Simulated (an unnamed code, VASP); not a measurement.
**BiB in two plane-wave programs**

One calculation is typed for both programs; each brings its own data sets. How far apart do they land? The cell is generated by rule, not measured, and may not be a known phase. The cell is taken from a series of runs on this material, whose earlier steps may have relaxed, scaled, displaced or heated it; both programs get it as it stands.

Main program and level: unnamed code; plane waves, with VASP 6.6.1 beside it; PBE.

The structure was built from a prototype and need not be the compound's stable phase.

### Step 1. The structure

The structure is cubic, space group F-43m (No. 216). Conventional cell: a = 5.767 Å, b = 5.767 Å, c = 5.767 Å, α = 90.00°, β = 90.00°, γ = 90.00°. B has 4 Bi at 2.50 Å nearest. Bi has 4 B at 2.50 Å nearest. Farther neighbours are not listed.

Coordinates:

```cif
data_structure
_symmetry_space_group_name_H-M 'F-43m'
_symmetry_Int_Tables_number 216
_cell_length_a 5.7673
_cell_length_b 5.7673
_cell_length_c 5.7673
_cell_angle_alpha 90.000
_cell_angle_beta 90.000
_cell_angle_gamma 90.000
_cell_volume 191.83
loop_
_atom_site_label
_atom_site_type_symbol
_atom_site_symmetry_multiplicity
_atom_site_Wyckoff_symbol
_atom_site_fract_x
_atom_site_fract_y
_atom_site_fract_z
_atom_site_occupancy
B1 B 4 a 0.00000 0.00000 0.00000 1
Bi1 Bi 4 d 0.25000 0.25000 0.75000 1
```

### Step 2. VASP: relaxation of cell and atoms, PBE

The relaxed volume is the usual yardstick between codes: in a stiff, nearly cubic crystal its relative difference is about their pressure difference at one cell divided by the bulk modulus.

Lines of VASP's logs that name or quote its potential files are left out.

File INCAR:

```
PREC     = Accurate       # precision mode
ENCUT    = 600            # plane-wave cutoff, eV
EDIFF    = 1E-7           # SCF threshold, eV
ISMEAR   = 0              # smearing method
SIGMA    = 0.1            # smearing width, eV
LREAL    = F              # projectors in reciprocal space
LASPH    = T              # aspherical terms in the spheres
NELM     = 80             # most SCF steps
ALGO     = Normal         # electronic algorithm
ISIF     = 3              # what is computed and relaxed
LWAVE    = F              # write WAVECAR
LCHARG   = F              # write CHGCAR
GGA      = PE             # functional
IBRION   = 2              # ionic algorithm
NSW      = 100            # ionic steps
EDIFFG   = -0.005         # ionic threshold
```

File POSCAR:

```
BiB
1.0
    0.0000000000      2.8836600000      2.8836600000
    2.8836600000      0.0000000000      2.8836600000
    2.8836600000      2.8836600000      0.0000000000
B Bi
1 1
Direct
    0.0000000000      0.0000000000      0.0000000000
    0.2500000000      0.2500000000      0.2500000000
```

File KPOINTS:

```
regular mesh
0
Gamma
  12 12 12
```

The projector-augmented-wave data sets are B and Bi_d (PBE family, release 64).

Command:

```
$ mpirun -np 1 vasp_std > vasp.out
```

Numbers of over 12 decimals in the logs are rounded to 6 here.

The log of the run:

```text
[banner, memory and clock lines left out]
POSCAR found type information on POSCAR B Bi
 POSCAR found :  2 types and       2 ions
 LDA part: xc-table for (Slater+PW92), standard interpolation
 POSCAR, INCAR and KPOINTS ok, starting setup
 FFT: planning ... GRIDC
 FFT: planning ... GRID_SOFT
 FFT: planning ... GRID
 WAVECAR not read
 entering main loop
N       E                     dE             d eps       ncg     rms          rms(c)
DAV:   1     0.133454246749E+03    0.13345E+03   -0.10713E+04  1872   0.172E+03
DAV:   2     0.491960743079E+00   -0.13296E+03   -0.12967E+03  1957   0.381E+02
DAV:   3    -0.909271507154E+01   -0.95847E+01   -0.94850E+01  2427   0.105E+02
DAV:   4    -0.933849262268E+01   -0.24578E+00   -0.24560E+00  2279   0.184E+01
DAV:   5    -0.934540811248E+01   -0.69155E-02   -0.69153E-02  2508   0.271E+00    0.319E+00
DAV:   6    -0.886060260706E+01    0.48481E+00   -0.13380E+00  2513   0.831E+00    0.121E+00
DAV:   7    -0.885760114189E+01    0.30015E-02   -0.13500E-01  2187   0.208E+00    0.664E-01
DAV:   8    -0.885770337410E+01   -0.10223E-03   -0.19236E-02  2182   0.156E+00    0.105E-01
DAV:   9    -0.885750127900E+01    0.20210E-03   -0.26724E-03  2755   0.590E-01    0.486E-02
DAV:  10    -0.885763827570E+01   -0.13700E-03   -0.35377E-04  2298   0.197E-01    0.237E-02
DAV:  11    -0.885767174161E+01   -0.33466E-04   -0.11084E-04  2382   0.103E-01    0.825E-03
DAV:  12    -0.885767157806E+01    0.16354E-06   -0.74843E-06  2022   0.200E-02    0.225E-03
DAV:  13    -0.885767206458E+01   -0.48652E-06   -0.11720E-06  2352   0.694E-03    0.615E-04
DAV:  14    -0.885767210363E+01   -0.39050E-07   -0.26626E-08  1306   0.205E-03
   1 F= -.88576721E+01 E0= -.88572392E+01  d E =-.885767E+01
       N       E                     dE             d eps       ncg     rms          rms(c)
DAV:   1    -0.136839695564E+02   -0.48263E+01   -0.10505E+02  2352   0.164E+02    0.117E+01
DAV:   2    -0.958784036325E+01    0.40961E+01   -0.88124E+00  2262   0.662E+01    0.440E+00
DAV:   3    -0.897915513814E+01    0.60869E+00   -0.20197E+00  2374   0.273E+01    0.546E-01
DAV:   4    -0.898638695804E+01   -0.72318E-02   -0.92531E-02  2649   0.317E+00    0.315E-01
DAV:   5    -0.899415066619E+01   -0.77637E-02   -0.96088E-03  2310   0.966E-01    0.116E-01
DAV:   6    -0.899499311564E+01   -0.84245E-03   -0.95736E-03  2416   0.126E+00    0.835E-02
DAV:   7    -0.899513937077E+01   -0.14626E-03   -0.18720E-03  2212   0.576E-01    0.227E-02
DAV:   8    -0.899516176813E+01   -0.22397E-04   -0.18657E-04  2386   0.128E-01    0.477E-03
DAV:   9    -0.899516457305E+01   -0.28049E-05   -0.75550E-06  2198   0.300E-02    0.135E-03
DAV:  10    -0.899516406909E+01    0.50395E-06   -0.99577E-07  2230   0.608E-03    0.997E-04
DAV:  11    -0.899516392944E+01    0.13965E-06   -0.40812E-08  1286   0.175E-03    0.132E-04
DAV:  12    -0.899516398806E+01   -0.58618E-07   -0.74776E-09  1031   0.811E-04
   2 F= -.89951640E+01 E0= -.89951602E+01  d E =-.137492E+00
       N       E                     dE             d eps       ncg     rms          rms(c)
DAV:   1    -0.911256393325E+01   -0.11740E+00   -0.30081E+00  2372   0.343E+01    0.171E+00
DAV:   2    -0.901925898236E+01    0.93305E-01   -0.17119E-01  2257   0.836E+00    0.727E-01
DAV:   3    -0.900119449461E+01    0.18064E-01   -0.70593E-02  2793   0.484E+00    0.693E-02
DAV:   4    -0.900120321475E+01   -0.87201E-05   -0.15966E-03  1981   0.406E-01    0.456E-02
DAV:   5    -0.900126688140E+01   -0.63667E-04   -0.53272E-04  2436   0.330E-01    0.253E-02
DAV:   6    -0.900124885747E+01    0.18024E-04   -0.58911E-05  2423   0.146E-01    0.879E-03
DAV:   7    -0.900125143306E+01   -0.25756E-05   -0.19263E-05  1932   0.303E-02    0.156E-03
DAV:   8    -0.900125153255E+01   -0.99489E-07   -0.85537E-07  2455   0.900E-03
   3 F= -.90012515E+01 E0= -.90012191E+01  d E =-.143579E+00
[... lines that VASP prints between these steps are left out, but for these:]
 reached required accuracy - stopping structural energy minimisation
```

Parts of OUTCAR (step 2):

```text
 ion  position               nearest neighbor table
   1  0.000  0.000  0.000-   2 2.50   2 2.50   2 2.50   2 2.50
   2  0.250  0.250  0.250-   1 2.50   1 2.50   1 2.50   1 2.50

----------------------------------------------------------------------------------------

  volume of cell :      47.9581

  direct lattice vectors                    reciprocal lattice vectors
     0.000000000  2.883660000  2.883660000    -0.173390760  0.173390760  0.173390760
     2.883660000  0.000000000  2.883660000     0.173390760 -0.173390760  0.173390760
     2.883660000  2.883660000  0.000000000     0.173390760  0.173390760 -0.173390760

 Following reciprocal coordinates:
            Coordinates               Weight
  0.000000  0.000000  0.000000      1.000000
  0.083333  0.000000  0.000000      8.000000
  0.166667  0.000000  0.000000      8.000000
  0.250000  0.000000  0.000000      8.000000
  0.333333  0.000000  0.000000      8.000000
  0.416667  0.000000  0.000000      8.000000
  0.500000  0.000000  0.000000      4.000000
  0.083333  0.083333  0.000000      6.000000
  0.166667  0.083333  0.000000     24.000000
  0.250000  0.083333  0.000000     24.000000
  0.333333  0.083333  0.000000     24.000000
  0.416667  0.083333  0.000000     24.000000
  0.500000  0.083333  0.000000     24.000000
 -0.416667  0.083333  0.000000     24.000000
 -0.333333  0.083333  0.000000     24.000000
 -0.250000  0.083333  0.000000     24.000000
 -0.166667  0.083333  0.000000     24.000000
 -0.083333  0.083333  0.000000     12.000000
  0.166667  0.166667  0.000000      6.000000
  0.250000  0.166667  0.000000     24.000000
  0.333333  0.166667  0.000000     24.000000
  0.416667  0.166667  0.000000     24.000000
  0.500000  0.166667  0.000000     24.000000
 -0.416667  0.166667  0.000000     24.000000
 [... further k-points ...]
   k-points           NKPTS =     72   k-points in BZ     NKDIM =     72   number of bands    NBANDS=     13
   number of dos      NEDOS =    301   number of ions     NIONS =      2
   total plane-waves  NPLWV =  46656
[...]
2     -16.1572      2.00000
      3     -16.1556      2.00000
      4     -16.1002      2.00000
      5     -16.0898      2.00000
      6      -6.3958      2.00000
      7       2.7449      2.00000
      8       5.6053      2.00000
      9       5.6828      2.00000
     10       8.3269      0.00000
     11       9.9396      0.00000
     12      11.2594      0.00000
     13      11.5064      0.00000

 k-point    11 :       0.3333    0.0833    0.0000
  band No.  band energies     occupation
      1     -16.1742      2.00000
      2     -16.1528      2.00000
      3     -16.1504      2.00000
      4     -16.0959      2.00000
      5     -16.0846      2.00000
      6      -5.9100      2.00000
      7       1.2816      2.00000
      8       5.2571      2.00000
      9       5.3164      2.00000
     10       8.1260      0.00000
     11      10.4237      0.00000
     12      11.4758      0.00000
     13      12.1293      0.00000

 k-point    12 :       0.4167    0.0833    0.0000
  band No.  band energies     occupation
      1     -16.1715      2.00000
      2     -16.1513      2.00000
      3     -16.1484      2.00000
      4     -16.0890      2.00000
      5     -16.0799      2.00000
      6      -5.3875      2.00000
      7       0.0954      2.00000
      8       4.9103      2.00000
      9       5.1684      2.00000
     10       7.9651      0.00000
     11      10.6457      0.00000
     12      11.4678      0.00000
     13      12.7771      0.00000

 k-point    13 :       0.5000    0.0833    0.0000
  band No.  band energies     occupation
      1     -16.1696      2.00000
      2     -16.1514      2.00000
      3     -16.1482      2.00000
      4     -16.0830      2.00000
      5     -16.0788      2.00000
      6      -5.0363      2.00000
      7      -0.5636      2.00000
      8       4.6822      2.00000
      9       5.1729      2.00000
     10       7.8794      0.00000
     11      10.7537      0.00000
     12      11.3540      0.00000
     13      13.1519      0.00000

 [... further k-points ...]

------------------------ aborting loop because EDIFF is reached ----------------------------------------

  FORCE on cell =-STRESS in cart. coord.  units (eV):
  Direction    XX          YY          ZZ          XY          YZ          ZX
  --------------------------------------------------------------------------------------
  augment   134.98432   134.98432   134.98432    -0.00000    -0.00000    -0.00000
  -------------------------------------------------------------------------------------
  Total        0.0050234      0.0050234      0.0050234      0.0000000     -0.0000000      0.0000000
  in kB        0.1911422      0.1911422      0.1911422      0.0000000     -0.0000000      0.0000000
  external PRESSURE =       0.1911422 kB  Pullay stress =       0.0000000 kB

 VOLUME and BASIS-vectors are now :
 -----------------------------------------------------------------------------
  energy-cutoff  :      600.00
  volume of cell :       42.11
      direct lattice vectors                 reciprocal lattice vectors
    -0.000000000  2.761257089  2.761257089    -0.181076946  0.181076946  0.181076946
     2.761257089 -0.000000000  2.761257089     0.181076946 -0.181076946  0.181076946
     2.761257089  2.761257089  0.000000000     0.181076946  0.181076946 -0.181076946

 POSITION                                       TOTAL-FORCE (eV/Angst)
 -----------------------------------------------------------------------------------
      0.00000      0.00000      0.00000        -0.000000     -0.000000      0.000000
      1.38063      1.38063      1.38063         0.000000      0.000000     -0.000000
 -----------------------------------------------------------------------------------
    total drift:                               -0.000000     -0.000000     -0.000000

  FREE ENERGIE OF THE ION-ELECTRON SYSTEM (eV)
  ---------------------------------------------------
  free  energy   TOTEN  =        -9.0012515326 eV

  energy  without entropy=       -9.0011867529  energy(sigma->0) =       -9.00121914

 reached required accuracy - stopping structural energy minimisation

[... 11 further parts left out ...]
```

CONTCAR:

```
BiB
   1.00000000000000
    -0.0000000000000000    2.7612570885059156    2.7612570885059156
     2.7612570885059156   -0.0000000000000000    2.7612570885059156
     2.7612570885059156    2.7612570885059156    0.0000000000000000
  B               Bi
     1     1
Direct
     0.0000000000000000    0.0000000000000000    0.0000000000000000
     0.2500000000000000    0.2500000000000000    0.2500000000000000
```

[end of part 1 of 2]

[Lines on the potential files, build, host, timing and source positions are cut from VASP's logs without a mark.]

[Logs are printed without paths, hosts, clocks, repeated set-up lines and the standing remarks that a program may print on its own settings, such as how far it seeks lower states.]

[Hosts, paths, dates, database ids (printed as entryN), source tags and the programs' standing remarks are cut or masked in the printed files.]

[VASP runs that did not converge can be left out without a line of their own.]
